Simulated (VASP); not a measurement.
Data:

```
CELL_PARAMETERS angstrom
      2.74013     0.00000     0.00000
     -0.91338     2.58341     0.00000
      0.00000     0.00000    30.72790
ATOMIC_POSITIONS crystal
  Mo 0.50000 0.50000 0.28449
  Mo 0.00000 0.00000 0.35391
  Mo 0.50000 0.50000 0.42713
  Mo 0.00000 0.00000 0.50000
  Mo 0.50000 0.50000 0.57287
  Mo 0.00000 0.00000 0.64609
  Mo 0.50000 0.50000 0.71551
```

These are PBE GGA, VASP's PBE PAW potentials (set 64) (plane waves; VASP) values and carry that method's errors. Numerical set-up: PREC = Normal, 400 eV cut-off, 11×11×1 Γ-centred mesh, first-order Methfessel-Paxton smearing of 0.10 eV, potentials Mo_sv.

Problem. Estimate the energy per atom (σ→0), band gap (on the k-mesh) with the smallest direct gap where there is one.

Solution. 
```
Property                                                    Result
------------------------  ----------------------------------------
band gap (on the k-mesh)  none (metal, semimetal or under 0.01 eV)
energy per atom (σ→0)                              -10.579 eV/atom
```

Only differences to runs with the same potentials and settings are physical.

The cell is a thin slab with vacuum, built from Mo (bcc): (110) face.
